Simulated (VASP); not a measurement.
Computed with HSE06 screened hybrid, VASP's PBE PAW potentials (set 64) (plane waves; VASP).

VASP input:

**INCAR**
```
# general
SYSTEM  =Eu
PREC    =Accurate
ENCUT   =400
LREAL   =.FALSE.   # projection in real space or not
LASPH   =.TRUE.   # aspherical one-centre terms
ISYM    =3

# electronic loop
EDIFF   =1E-6   # SCF stop (eV)
NELM    =100
ALGO    =Normal   # blocked Davidson
LMAXMIX =6

# smearing
ISMEAR  =1   # Methfessel-Paxton
SIGMA   =0.1   # width (eV)

# functional
GGA     =PE   # PBE
LHFCALC =.TRUE.
AEXX    =0.25
HFSCREEN=0.2   # 1/Angstrom
PRECFOCK=Fast

# ions
ISIF    =2

# output
LWAVE   =.FALSE.
LCHARG  =.FALSE.
```

File KPOINTS:
```
Automatic mesh
0
Gamma
2 2 2
0 0 0
```

File POSCAR:
```
Eu
1
   -2.3358000000     2.3358000000     2.3358000000
    2.3358000000    -2.3358000000     2.3358000000
    2.3358000000     2.3358000000    -2.3358000000
Eu
1
Direct
  0.0000000000   0.0000000000   0.0000000000
```

POTCAR, in this order: Eu_2 (PBE.64 set). Program: vasp_std.

Output of the run:

**OSZICAR**
```
       N       E                     dE             d eps       ncg     rms          rms(c)
DAV:   1    -0.157775700147E+04   -0.15778E+04   -0.33657E+03    48   0.650E+02
DAV:   2    -0.158840684922E+04   -0.10650E+02   -0.10397E+02    56   0.125E+02
DAV:   3    -0.158861705831E+04   -0.21021E+00   -0.21042E+00    56   0.113E+01
DAV:   4    -0.158863604323E+04   -0.18985E-01   -0.13703E-01    88   0.330E+00
DAV:   5    -0.213727520804E+01    0.15865E+04   -0.31648E+00    80   0.188E+01    0.131E+00
DAV:   6    -0.217155195843E+01   -0.34277E-01   -0.53196E-02    88   0.198E+00    0.825E-01
DAV:   7    -0.217781890608E+01   -0.62669E-02   -0.21636E-03    88   0.338E-01    0.561E-01
DAV:   8    -0.219414374460E+01   -0.16325E-01   -0.12177E-03    80   0.233E-01    0.373E-01
DAV:   9    -0.219867529463E+01   -0.45316E-02   -0.61822E-04    80   0.181E-01    0.232E-01
DAV:  10    -0.220395609608E+01   -0.52808E-02   -0.35425E-04    80   0.126E-01    0.146E-01
DAV:  11    -0.220775344504E+01   -0.37973E-02   -0.21349E-04    96   0.941E-02    0.920E-02
DAV:  12    -0.221038321441E+01   -0.26298E-02   -0.84287E-05    96   0.562E-02    0.587E-02
DAV:  13    -0.221218292530E+01   -0.17997E-02   -0.40467E-05    80   0.368E-02    0.377E-02
DAV:  14    -0.221340517304E+01   -0.12222E-02   -0.24178E-05    88   0.248E-02    0.243E-02
DAV:  15    -0.221423122106E+01   -0.82605E-03   -0.19349E-05    96   0.166E-02    0.157E-02
DAV:  16    -0.221478601603E+01   -0.55479E-03   -0.20377E-05    88   0.114E-02    0.102E-02
DAV:  17    -0.221515551835E+01   -0.36950E-03   -0.24802E-05    56   0.820E-03    0.670E-03
DAV:  18    -0.221539895439E+01   -0.24344E-03   -0.32539E-05    56   0.646E-03    0.457E-03
DAV:  19    -0.221555743347E+01   -0.15848E-03   -0.42686E-05    48   0.639E-03    0.309E-03
DAV:  20    -0.221565582076E+01   -0.98387E-04   -0.56558E-05    48   0.737E-03    0.261E-03
DAV:  21    -0.221571541081E+01   -0.59590E-04   -0.75072E-05    48   0.619E-03    0.241E-03
DAV:  22    -0.221574898387E+01   -0.33573E-04   -0.99439E-05    64   0.736E-03    0.261E-03
DAV:  23    -0.221576573108E+01   -0.16747E-04   -0.13157E-04    56   0.703E-03    0.297E-03
DAV:  24    -0.221577225642E+01   -0.65253E-05   -0.17393E-04    56   0.821E-03    0.350E-03
DAV:  25    -0.221577383956E+01   -0.15831E-05   -0.22939E-04    56   0.967E-03    0.423E-03
DAV:  26    -0.221577493606E+01   -0.10965E-05   -0.30156E-04    56   0.113E-02    0.521E-03
DAV:  27    -0.221577936153E+01   -0.44255E-05   -0.39464E-04    56   0.131E-02    0.654E-03
DAV:  28    -0.221579035957E+01   -0.10998E-04   -0.51339E-04    56   0.152E-02    0.831E-03
DAV:  29    -0.221581030709E+01   -0.19948E-04   -0.66248E-04    56   0.178E-02    0.106E-02
DAV:  30    -0.221584168366E+01   -0.31377E-04   -0.84597E-04    56   0.206E-02    0.136E-02
DAV:  31    -0.221588413132E+01   -0.42448E-04   -0.10656E-03    56   0.240E-02    0.173E-02
DAV:  32    -0.221593568015E+01   -0.51549E-04   -0.13209E-03    80   0.276E-02    0.218E-02
DAV:  33    -0.221598937565E+01   -0.53695E-04   -0.15981E-03    64   0.300E-02    0.271E-02
DAV:  34    -0.221603334371E+01   -0.43968E-04   -0.18868E-03    80   0.341E-02    0.332E-02
DAV:  35    -0.221604172810E+01   -0.83844E-05   -0.21546E-03    88   0.387E-02    0.398E-02
DAV:  36    -0.221598823649E+01    0.53492E-04   -0.23702E-03    80   0.423E-02    0.467E-02
DAV:  37    -0.221583458116E+01    0.15366E-03   -0.25013E-03    96   0.471E-02    0.532E-02
DAV:  38    -0.221553882780E+01    0.29575E-03   -0.25161E-03    96   0.500E-02    0.589E-02
DAV:  39    -0.221506665411E+01    0.47217E-03   -0.24083E-03    96   0.527E-02    0.632E-02
DAV:  40    -0.221440042558E+01    0.66623E-03   -0.21879E-03    96   0.545E-02    0.657E-02
DAV:  41    -0.221354268293E+01    0.85774E-03   -0.18863E-03    96   0.550E-02    0.662E-02
DAV:  42    -0.221251882887E+01    0.10239E-02   -0.15448E-03    96   0.541E-02    0.646E-02
DAV:  43    -0.221137360446E+01    0.11452E-02   -0.12043E-03    96   0.520E-02    0.613E-02
DAV:  44    -0.221016312720E+01    0.12105E-02   -0.89362E-04    96   0.486E-02    0.566E-02
DAV:  45    -0.220893947824E+01    0.12236E-02   -0.63187E-04    96   0.444E-02    0.509E-02
DAV:  46    -0.220775657303E+01    0.11829E-02   -0.42604E-04    88   0.398E-02    0.447E-02
DAV:  47    -0.220665251206E+01    0.11041E-02   -0.27434E-04    88   0.348E-02    0.383E-02
DAV:  48    -0.220565254416E+01    0.99997E-03   -0.16728E-04    96   0.297E-02    0.321E-02
DAV:  49    -0.220477501309E+01    0.87753E-03   -0.95543E-05    88   0.248E-02    0.263E-02
DAV:  50    -0.220402527746E+01    0.74974E-03   -0.51377E-05    88   0.204E-02    0.211E-02
DAV:  51    -0.220339794543E+01    0.62733E-03   -0.25125E-05    88   0.163E-02    0.164E-02
DAV:  52    -0.220288787347E+01    0.51007E-03   -0.10749E-05    72   0.127E-02    0.124E-02
DAV:  53    -0.220248397316E+01    0.40390E-03   -0.42045E-06    72   0.104E-02    0.901E-03
DAV:  54    -0.220217352566E+01    0.31045E-03   -0.12708E-06    56   0.755E-03    0.621E-03
DAV:  55    -0.220194225343E+01    0.23127E-03   -0.67130E-07    48   0.656E-03    0.409E-03
DAV:  56    -0.220177765765E+01    0.16460E-03   -0.10551E-06    48   0.597E-03    0.229E-03
DAV:  57    -0.220166679175E+01    0.11087E-03   -0.14633E-06    48   0.609E-03    0.120E-03
DAV:  58    -0.220159940742E+01    0.67384E-04   -0.18577E-06    48   0.371E-03    0.769E-04
DAV:  59    -0.220156557913E+01    0.33828E-04   -0.18849E-06    48   0.372E-03    0.109E-03
DAV:  60    -0.220155767874E+01    0.79004E-05   -0.18249E-06    48   0.221E-03    0.144E-03
DAV:  61    -0.220156800190E+01   -0.10323E-04   -0.16195E-06    48   0.196E-03    0.165E-03
DAV:  62    -0.220159076462E+01   -0.22763E-04   -0.13589E-06    48   0.173E-03    0.173E-03
DAV:  63    -0.220162128203E+01   -0.30517E-04   -0.10804E-06    48   0.173E-03    0.171E-03
DAV:  64    -0.220165591985E+01   -0.34638E-04   -0.82729E-07    48   0.180E-03    0.162E-03
DAV:  65    -0.220169198430E+01   -0.36064E-04   -0.59472E-07    48   0.210E-03    0.150E-03
DAV:  66    -0.220172708639E+01   -0.35102E-04   -0.42064E-07    48   0.209E-03    0.133E-03
DAV:  67    -0.220176008390E+01   -0.32998E-04   -0.27634E-07    48   0.215E-03    0.116E-03
DAV:  68    -0.220179007511E+01   -0.29991E-04   -0.18076E-07    48   0.205E-03    0.984E-04
DAV:  69    -0.220181664706E+01   -0.26572E-04   -0.10855E-07    48   0.206E-03    0.819E-04
DAV:  70    -0.220183951425E+01   -0.22867E-04   -0.65825E-08    48   0.179E-03    0.660E-04
DAV:  71    -0.220185872817E+01   -0.19214E-04   -0.35427E-08    48   0.172E-03    0.526E-04
DAV:  72    -0.220187452851E+01   -0.15800E-04   -0.19698E-08    48   0.143E-03    0.402E-04
DAV:  73    -0.220188716208E+01   -0.12634E-04   -0.95360E-09    48   0.134E-03    0.302E-04
DAV:  74    -0.220189702649E+01   -0.98644E-05   -0.54056E-09    48   0.105E-03    0.214E-04
DAV:  75    -0.220190447025E+01   -0.74438E-05   -0.27902E-09    48   0.966E-04    0.147E-04
DAV:  76    -0.220190987822E+01   -0.54080E-05   -0.22215E-09    48   0.718E-04    0.917E-05
DAV:  77    -0.220191358492E+01   -0.37067E-05   -0.17403E-09    48   0.623E-04    0.529E-05
DAV:  78    -0.220191593859E+01   -0.23537E-05   -0.17582E-09    48   0.451E-04    0.296E-05
DAV:  79    -0.220191720772E+01   -0.12691E-05   -0.16451E-09    48   0.364E-04    0.277E-05
DAV:  80    -0.220191766360E+01   -0.45588E-06   -0.15319E-09    48   0.252E-04
   1 F= -.22019177E+01 E0= -.22021592E+01  d E =0.724738E-03
```

OUTCAR:
```
------------------------ aborting loop because EDIFF is reached ----------------------------------------
  FORCE on cell =-STRESS in cart. coord.  units (eV):
  Direction    XX          YY          ZZ          XY          YZ          ZX
  --------------------------------------------------------------------------------------
  Total       -2.2639265     -2.2639265     -2.2639265     -0.0000000     -0.0000000      0.0000000
  in kB      -71.1550880    -71.1550880    -71.1550880     -0.0000000     -0.0000000      0.0000000
  external PRESSURE =     -71.1550880 kB  Pullay stress =       0.0000000 kB
  volume of cell :       50.98
      direct lattice vectors                 reciprocal lattice vectors
    -2.335800000  2.335800000  2.335800000     0.000000000  0.214059423  0.214059423
     2.335800000 -2.335800000  2.335800000     0.214059423  0.000000000  0.214059423
     2.335800000  2.335800000 -2.335800000     0.214059423  0.214059423  0.000000000
 POSITION                                       TOTAL-FORCE (eV/Angst)
 -----------------------------------------------------------------------------------
      0.00000      0.00000      0.00000        -0.000000     -0.000000      0.000000
 -----------------------------------------------------------------------------------
    total drift:                               -0.000001      0.000002      0.000002
  FREE ENERGIE OF THE ION-ELECTRON SYSTEM (eV)
  ---------------------------------------------------
  free  energy   TOTEN  =        -2.2019176636 eV

  energy  without entropy=       -2.2026424018  energy(sigma->0) =       -2.20215924

  exchange ACFDT corr.  =         0.00000000  see jH, gK, PRB 81, 115126
```
(Selected blocks of OUTCAR.)

The 4f electrons are frozen in the core of the lanthanide potential, so the 4f levels and their magnetism are missing. The run is not spin-polarized.

The compound is Eu in the bcc structure. The cell was not relaxed at this level. Eu is a metal, and the 2×2×2 k-mesh (spacing up to 0.95 per Å, 2π included) is far too coarse for it: the energy and the large negative pressure are not converged and should not be taken as properties of Eu or of HSE06.
